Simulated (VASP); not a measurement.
# Sb2Se3 (Antimonselite): structure and properties in VASP, part 2 of 6

How well does LDA reproduce what experiment finds for Sb2Se3 (Antimonselite)? The cell is relaxed first, and properties follow on it. The start is a cell from a database of measured crystal structures.

VASP 6.6.1, plane waves and PAW; the level of theory is named at each step.

So far: The structure; Full relaxation (LDA).

## 2. Full relaxation (LDA) (continued)

Level of this step: LDA; plane waves and PAW (Sb, Se) (VASP).

The steps of the relaxation (22 of 26):

```csv
step,energy less that of the first step (eV),largest force (eV/Å),pressure (GPa),volume (Å³)
1,0.0000,0.1866,-1.65,547.58
2,-0.1121,0.4465,0.78,525.47
3,-0.1169,0.4026,0.34,529.06
5,-0.2184,0.2185,-0.01,520.68
6,-0.2502,0.1289,-0.14,519.00
7,-0.2557,0.1592,-0.21,517.95
8,-0.2693,0.0965,0.20,513.96
9,-0.2699,0.1030,0.31,512.96
11,-0.2756,0.0744,-0.04,514.44
12,-0.2785,0.0484,-0.04,514.24
13,-0.2808,0.0675,-0.03,513.79
14,-0.2828,0.0511,0.05,512.94
15,-0.2833,0.0422,0.14,512.13
16,-0.2844,0.0337,-0.06,513.15
18,-0.2851,0.0343,-0.02,512.73
19,-0.2854,0.0406,0.02,512.26
20,-0.2860,0.0260,0.00,512.21
21,-0.2864,0.0266,-0.04,512.10
22,-0.2866,0.0181,0.05,511.43
24,-0.2869,0.0160,0.03,511.65
25,-0.2870,0.0146,0.00,511.83
26,-0.2871,0.0085,0.00,511.85
```

```csv
"conventional cell, symmetrised",before,after,change
a (Å),11.794,11.552,-2.1 %
b (Å),3.986,3.958,-0.7 %
c (Å),11.648,11.195,-3.9 %
volume (Å³/atom),27.38,25.59,-6.5 %
```

The atoms that moved most (Å, as changes of fractional coordinates times the final cell):

```csv
atom,dx,dy,dz,length
Sb3,-0.134,0.000,0.007,0.134
Sb4,0.134,0.000,0.007,0.134
Sb1,-0.134,0.000,-0.007,0.134
Sb2,0.134,0.000,-0.007,0.134
Sb5,0.067,0.000,0.017,0.069
Sb7,0.067,0.000,-0.017,0.069
Sb6,-0.067,0.000,0.017,0.069
Sb8,-0.067,0.000,-0.017,0.069
```

The relaxed structure:

```xyz
20
Lattice="11.5515 0.0000 0.0000 0.0000 3.9580 0.0000 0.0000 0.0000 11.1951" Properties=species:S:1:pos:R:3 pbc="T T T"
Sb    5.9932    0.9895    1.9199
Sb   11.3341    2.9685    7.5175
Sb    0.2174    0.9895    3.6776
Sb    5.5584    2.9685    9.2752
Sb    7.5463    2.9685    5.1717
Sb    9.7810    0.9895   10.7693
Sb    1.7706    2.9685    0.4258
Sb    4.0052    0.9895    6.0234
Se    7.2731    2.9685    0.5973
Se   10.0542    0.9895    6.1948
Se    1.4973    2.9685    5.0003
Se    4.2784    0.9895   10.5978
Se    8.2814    0.9895    3.3787
Se    9.0459    2.9685    8.9763
Se    2.5056    0.9895    2.2188
Se    3.2701    2.9685    7.8164
Se    5.1431    2.9685    4.1092
Se    0.6327    0.9895    9.7068
Se   10.9188    2.9685    1.4884
Se    6.4084    0.9895    7.0859
```

Numbers from this step:

```
electrons                       : 112
bands                           : 76
irreducible k-points            : 16
symmetry operations             : 8
free energy (TOTEN)             : -93.3889 eV
Fermi energy                    : 5.513 eV
pressure                        : -0.004057 GPa
metallic                        : no
valence top at k                : 0.5, 0, 0
conduction bottom at k          : 0, 0, 0
least direct gap at k           : 0, 0, 0
SCF cycles over all ionic steps : 171
gap on the k-mesh               : 0.8841 eV
least direct gap on the k-mesh  : 0.9651 eV
```

It ends with a largest force of 0.008 eV/Å and a pressure of 0.00 GPa. The volume lies -6.5 % from that of the database's start, which holds the thermal and zero-point expansion of its experiment. LDA is known to overbind.

## 3. Second relaxation

A relaxation keeps the plane waves of the cell it began with, so it is repeated from the new cell, on a basis made for it.

INCAR reads:

```
SYSTEM = Sb2Se3
PREC = Accurate
ENCUT = 400
EDIFF = 1E-06
NELM = 100
ISMEAR = 0
SIGMA = 0.05
LREAL = .FALSE.
ALGO = Normal
GGA = CA
NBANDS = 76
LORBIT = 11
LWAVE = .FALSE.
LCHARG = .FALSE.
KPAR = 2
NCORE = 4
IBRION = 2
NSW = 60
ISIF = 3
EDIFFG = -0.01
```

POSCAR reads:

```
Sb2Se3
1.0
   11.5515125344      0.0000000000      0.0000000000
    0.0000000000      3.9579715631      0.0000000000
    0.0000000000      0.0000000000     11.1951078530
Sb Se
8 12
Direct
    0.5188205655      0.2500000000      0.1714973226
    0.9811794345      0.7500000000      0.6714973226
    0.0188205655      0.2500000000      0.3285026774
    0.4811794345      0.7500000000      0.8285026774
    0.6532748097      0.7500000000      0.4619613604
    0.8467251903      0.2500000000      0.9619613604
    0.1532748097      0.7500000000      0.0380386396
    0.3467251903      0.2500000000      0.5380386396
    0.6296203573      0.7500000000      0.0533504996
    0.8703796427      0.2500000000      0.5533504996
    0.1296203573      0.7500000000      0.4466495004
    0.3703796427      0.2500000000      0.9466495004
    0.7169088604      0.2500000000      0.3018035422
    0.7830911396      0.7500000000      0.8018035422
    0.2169088604      0.2500000000      0.1981964578
    0.2830911396      0.7500000000      0.6981964578
    0.4452285655      0.7500000000      0.3670532708
    0.0547714345      0.2500000000      0.8670532708
    0.9452285655      0.7500000000      0.1329467292
    0.5547714345      0.2500000000      0.6329467292
```

KPOINTS reads:

```
Automatic mesh
0
Gamma
2 6 2
0 0 0
```

PAW data sets: Sb and Se (LDA family, release 64).

Launch:

```console
mpirun -np 8 vasp_std
```

Log:

```text
[banner, memory and clock lines left out]
running    8 mpi-ranks, on    1 nodes
 distrk:  each k-point on    4 cores,    2 groups
 distr:  one band on    4 cores,    1 groups

 POSCAR found type information on POSCAR SbSe
 POSCAR found :  2 types and      20 ions
 [... a notice as in an earlier step ...]

 LDA part: xc-table for (Slater(with rela. corr.)+CA(PZ))
 , standard interpolation
 POSCAR, INCAR and KPOINTS ok, starting setup
 FFT: planning ... GRIDC
 FFT: planning ... GRID_SOFT
 FFT: planning ... GRID
 WAVECAR not read
 entering main loop
       N       E                     dE             d eps       ncg     rms          rms(c)
DAV:   1     0.597151439551E+03    0.59715E+03   -0.35531E+04  2432   0.996E+02
DAV:   2    -0.264741474936E+02   -0.62363E+03   -0.59114E+03  2944   0.192E+02
DAV:   3    -0.938976310864E+02   -0.67423E+02   -0.65779E+02  2944   0.702E+01
DAV:   4    -0.955991540582E+02   -0.17015E+01   -0.16797E+01  2992   0.114E+01
DAV:   5    -0.956477813178E+02   -0.48627E-01   -0.48516E-01  3076   0.179E+00    0.130E+01
DAV:   6    -0.934743412970E+02    0.21734E+01   -0.37296E+00  2732   0.513E+00    0.874E+00
DAV:   7    -0.934115263173E+02    0.62815E-01   -0.11968E+00  2856   0.258E+00    0.253E+00
DAV:   8    -0.933857998439E+02    0.25726E-01   -0.69841E-02  2888   0.801E-01    0.108E+00
DAV:   9    -0.933831037129E+02    0.26961E-02   -0.14071E-02  2880   0.378E-01    0.202E-01
DAV:  10    -0.933831226410E+02   -0.18928E-04   -0.13561E-03  2912   0.123E-01    0.860E-02
DAV:  11    -0.933831231899E+02   -0.54884E-06   -0.17597E-04  3104   0.375E-02    0.431E-02
DAV:  12    -0.933831304038E+02   -0.72139E-05   -0.31720E-05  2944   0.189E-02    0.148E-02
DAV:  13    -0.933831327632E+02   -0.23594E-05   -0.51878E-06  2688   0.806E-03    0.846E-03
DAV:  14    -0.933831325546E+02    0.20860E-06   -0.75674E-07  1548   0.281E-03
   1 F= -.93383133E+02 E0= -.93383133E+02  d E =-.933831E+02
 curvature:   0.00 expect dE= 0.000E+00 dE for cont linesearch  0.000E+00
 trial: gam= 0.00000 g(F)=  0.277E-04 g(S)=  0.843E-05 ort = 0.000E+00 (trialstep = 0.100E+01)
 search vector abs. value=  0.362E-04
 reached required accuracy - stopping structural energy minimisation
```

The job ended after 31 s (8 MPI ranks of Intel Xeon 6975P-C (Granite Rapids), shared host; peak memory 2 GiB).

OUTCAR, selected parts (step 3):

```text
  LATTYP: Found a simple orthorhombic cell.
 ALAT       =     3.9579715631
 B/A-ratio  =     2.8284962826
 C/A-ratio  =     2.9185435899

 Found     16 irreducible k-points:

   ENCUT  =  400.0 eV  29.40 Ry    5.42 a.u.  18.84  6.45 18.26*2*pi/ulx,y,z

   NELECT =     112.0000    total number of electrons

 E-fermi :   5.5213

 k-point     2 :       0.5000    0.0000    0.0000
  band No.  band energies     occupation
    ...
     52       4.6435      2.00000
     53       4.9989      2.00000
     54       4.9989      2.00000
     55       5.2686      2.00000
     56       5.2686      2.00000
     57       6.2997      0.00000
     58       6.2997      0.00000
     59       6.4787      0.00000
     60       6.4787      0.00000
     61       7.0314      0.00000
    ...

 k-point     3 :       0.0000    0.1667    0.0000
  band No.  band energies     occupation
    ...
     52       4.5877      2.00000
     53       4.7570      2.00000
     54       4.9145      2.00000
     55       5.0621      2.00000
     56       5.1117      2.00000
     57       6.1733      0.00000
     58       6.2816      0.00000
     59       6.8278      0.00000
     60       6.9713      0.00000
     61       7.2865      0.00000
    ...

  Total       -0.0138657     -0.0066266     -0.0570741      0.0000000      0.0000000      0.0000000
  in kB       -0.0434023     -0.0207424     -0.1786529      0.0000000      0.0000000      0.0000000
  external PRESSURE =      -0.0809325 kB  Pullay stress =       0.0000000 kB

  energy-cutoff  :      400.00
  volume of cell :      511.85
      direct lattice vectors                 reciprocal lattice vectors
    11.551512534  0.000000000  0.000000000     0.086568750  0.000000000  0.000000000
     0.000000000  3.957971563  0.000000000     0.000000000  0.252654670  0.000000000
     0.000000000  0.000000000 11.195107853     0.000000000  0.000000000  0.089324731

 POSITION                                       TOTAL-FORCE (eV/Angst)
 -----------------------------------------------------------------------------------
      5.99316      0.98949      1.91993         0.001736     -0.000000      0.001107
     11.33411      2.96848      7.51748        -0.001736      0.000000      0.001107
      0.21741      0.98949      3.67762         0.001736     -0.000000     -0.001107
      5.55835      2.96848      9.27518        -0.001736      0.000000     -0.001107
      7.54631      2.96848      5.17171        -0.002094      0.000000     -0.000491
      9.78096      0.98949     10.76926         0.002094      0.000000     -0.000491
      1.77056      2.96848      0.42585        -0.002094     -0.000000      0.000491
      4.00520      0.98949      6.02340         0.002094      0.000000      0.000491
      7.27307      2.96848      0.59726         0.000579      0.000000      0.005740
     10.05420      0.98949      6.19482        -0.000579      0.000000      0.005740
      1.49731      2.96848      5.00029         0.000579     -0.000000     -0.005740
      4.27845      0.98949     10.59784        -0.000579      0.000000     -0.005740
      8.28138      0.98949      3.37872        -0.002096      0.000000     -0.005122
      9.04589      2.96848      8.97628         0.002096      0.000000     -0.005122
      2.50563      0.98949      2.21883        -0.002096      0.000000      0.005122
      3.27013      2.96848      7.81638         0.002096     -0.000000      0.005122
      5.14306      2.96848      4.10920        -0.001225     -0.000000     -0.008334
      0.63269      0.98949      9.70675         0.001225     -0.000000     -0.008334
     10.91882      2.96848      1.48835        -0.001225      0.000000      0.008334
      6.40845      0.98949      7.08591         0.001225      0.000000      0.008334
 -----------------------------------------------------------------------------------
    total drift:                               -0.000000     -0.000000      0.000000

  FREE ENERGIE OF THE ION-ELECTRON SYSTEM (eV)
  ---------------------------------------------------
  free  energy   TOTEN  =       -93.3831325546 eV

  energy  without entropy=      -93.3831325546  energy(sigma->0) =      -93.38313255

 total charge
# of ion       s       p       d       tot
------------------------------------------
    1        1.306   0.948   0.069   2.323
    2        1.306   0.948   0.069   2.323
    3        1.306   0.948   0.069   2.323
    4        1.306   0.948   0.069   2.323
    5        1.300   0.958   0.068   2.326
    6        1.300   0.958   0.068   2.326
    7        1.300   0.958   0.068   2.326
    8        1.300   0.958   0.068   2.326
    9        1.490   2.290   0.031   3.811
   10        1.490   2.290   0.031   3.811
   11        1.490   2.290   0.031   3.811
   12        1.490   2.290   0.031   3.811
   13        1.494   2.279   0.033   3.805
   14        1.494   2.279   0.033   3.805
   15        1.494   2.279   0.033   3.805
   16        1.494   2.279   0.033   3.805
   17        1.490   2.289   0.032   3.811
   18        1.490   2.289   0.032   3.811
   19        1.490   2.289   0.032   3.811
   20        1.490   2.289   0.032   3.811
--------------------------------------------------
tot         28.320  35.054   0.931  64.306

[... 7 parts as in an earlier step ...]

[... 5 further parts left out ...]
```

CONTCAR:

```
Sb2Se3
   1.00000000000000
    11.5515125344000005    0.0000000000000000    0.0000000000000000
     0.0000000000000000    3.9579715631000001    0.0000000000000000
     0.0000000000000000    0.0000000000000000   11.1951078529999997
  Sb              Se
     8    12
Direct
     0.5188205655000004    0.2500000000000000    0.1714973225999969
     0.9811794344999996    0.7500000000000000    0.6714973225999969
     0.0188205655000004    0.2500000000000000    0.3285026774000031
     0.4811794344999996    0.7500000000000000    0.8285026774000031
     0.6532748097000010    0.7500000000000000    0.4619613603999966
     0.8467251902999990    0.2500000000000000    0.9619613603999966
     0.1532748097000010    0.7500000000000000    0.0380386396000034
     0.3467251902999990    0.2500000000000000    0.5380386396000034
     0.6296203572999985    0.7500000000000000    0.0533504996000005
     0.8703796427000015    0.2500000000000000    0.5533504996000005
     0.1296203572999985    0.7500000000000000    0.4466495003999995
     0.3703796427000015    0.2500000000000000    0.9466495003999995
     0.7169088603999967    0.2500000000000000    0.3018035421999983
     0.7830911396000033    0.7500000000000000    0.8018035421999983
     0.2169088603999967    0.2500000000000000    0.1981964578000017
     0.2830911396000033    0.7500000000000000    0.6981964578000017
     0.4452285655000026    0.7500000000000000    0.3670532707999996
     0.0547714344999974    0.2500000000000000    0.8670532707999996
     0.9452285655000026    0.7500000000000000    0.1329467292000004
     0.5547714344999974    0.2500000000000000    0.6329467292000004
```

Little changed from the start: no atom moved by 0.005 Å and no cell edge by 0.1 %.

This step gave:

```yaml
free_energy_toten: -93.3831 eV
fermi_energy: 5.521 eV
pressure: -0.008093 GPa
scf_cycles_over_all_ionic_steps: 14
```

It ends with a largest force of 0.008 eV/Å and a pressure of -0.01 GPa. The volume moved by under 0.01 %: the run met its threshold at the first step.

(Part 2 of 6 ends here.)

[Lines on the potential files, build, host, timing and source positions are cut from VASP's logs without a mark.]

[Logs are printed without paths, hosts, clocks, repeated set-up lines and the standing remarks that a program may print on its own settings, such as how far it seeks lower states.]

[Hosts, paths, dates, database ids (printed as entryN), source tags and the programs' standing remarks are cut or masked in the printed files.]

[A measured line is paired with the nearest computed mode of its activity, which favours agreement.]

[In band tables of VASP the shares of atoms and orbitals are scaled to a sum of 1 inside the atoms' spheres.]
